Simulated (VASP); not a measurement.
Cost and result of VASP (PAW) for the bulk modulus of TiC (rock salt). Static lattice, third-order Birch-Murnaghan fit over five volumes. The cost counts the five points of the equation of state, each on the mesh and cut-off of its row, so the ratios hold those differences too. With PBE it took about 4 core-minutes. The timings are rough (shared machines, no repeats); factors under 2 mean little. SCAN's bulk modulus is not reliable here: its fit gives a pressure derivative of 2.6, against about 4 for the other levels, a sign of numerical noise in its energies. Its gap to r2SCAN should not be read as an effect of the functional.

```json
[
 {"level": "PW91", "k-mesh": "14×14×14", "cut-off (eV)": "520", "bulk modulus (GPa)": "249", "cost over PBE": "within a factor of 2"},
 {"level": "PBE", "k-mesh": "14×14×14", "cut-off (eV)": "520", "bulk modulus (GPa)": "249", "cost over PBE": "reference"},
 {"level": "PBEsol", "k-mesh": "15×15×15", "cut-off (eV)": "520", "bulk modulus (GPa)": "265", "cost over PBE": "within a factor of 2"},
 {"level": "LDA", "k-mesh": "15×15×15", "cut-off (eV)": "520", "bulk modulus (GPa)": "280", "cost over PBE": "within a factor of 2"},
 {"level": "PBE-D3 (zero damping)", "k-mesh": "15×15×15", "cut-off (eV)": "520", "bulk modulus (GPa)": "261", "cost over PBE": "within a factor of 2"},
 {"level": "SCAN", "k-mesh": "14×14×14", "cut-off (eV)": "520", "bulk modulus (GPa)": "274", "cost over PBE": "about 4 times"},
 {"level": "r2SCAN", "k-mesh": "14×14×14", "cut-off (eV)": "520", "bulk modulus (GPa)": "261", "cost over PBE": "___"}
]
```

Question: Complete the blanks.

Answer: 
- r2SCAN, cost over PBE: about 5 times

Left out are levels that failed, ran on another kind of processor or have no fit band path; at most nine are shown.

The compound is TiC in the rock salt structure.
